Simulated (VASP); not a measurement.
Calculation: r2SCAN meta-GGA with spin-orbit coupling, VASP's PBE PAW potentials (set 64) (plane waves; VASP).

The input files of a VASP run:

INCAR:
```
ALGO = Normal
EDIFF = 1E-6
ENCUT = 520
GGA_COMPAT = .False.
ISMEAR = 0
LASPH = .True.
LCHARG = .False.
LMAXMIX = 4
LMIXTAU = .True.
LREAL = .False.
LSORBIT = .True.
LWAVE = .False.
MAGMOM = 0 0 0 0 0 0
METAGGA = R2SCAN
NELM = 100
PREC = Accurate
SIGMA = 0.05
SYSTEM = GaN
```

File POSCAR:
```
GaN
1
    0.0000000000     2.2535000000     2.2535000000
    2.2535000000     0.0000000000     2.2535000000
    2.2535000000     2.2535000000     0.0000000000
Ga N
1 1
Direct
  0.0000000000   0.0000000000   0.0000000000
  0.7500000000   0.7500000000   0.7500000000
```

KPOINTS_OPT:
```
k-points along high-symmetry lines
8
Line-mode
Reciprocal
  0.000000   0.000000   0.000000 ! GAMMA
 -0.500000  -0.500000   0.000000 ! X

 -0.500000  -0.500000   0.000000 ! X
 -0.375000  -0.375000   0.250000 ! U

 -0.375000   0.000000   0.375000 ! K
  0.000000   0.000000   0.000000 ! GAMMA

  0.000000   0.000000   0.000000 ! GAMMA
  0.000000   0.000000   0.500000 ! L

  0.000000   0.000000   0.500000 ! L
 -0.500000  -0.250000   0.250000 ! W

 -0.500000  -0.250000   0.250000 ! W
 -0.500000  -0.500000   0.000000 ! X
```

KPOINTS:
```
Automatic mesh
0
Gamma
9 9 9
0 0 0
```

POTCAR, in this order: Ga_d N (PBE.64 set). Program: vasp_ncl.

### Question
What will the output report for the number of irreducible k-points (NKPTS), number of bands (NBANDS), largest plane-wave count, number of space-group operations, FFT grid (NGX, NGY, NGZ)?

### Answer

```yaml
number of irreducible k-points (NKPTS): 55
number of bands (NBANDS): 26
largest_plane_wave_count: 1256
number_of_space_group_operations: 24
FFT grid (NGX, NGY, NGZ): 24 × 24 × 24
```

The structure comes from a computed database's GaN entry (F-43m); how it stands against other phases isn't given here. The cell was not relaxed at this level.
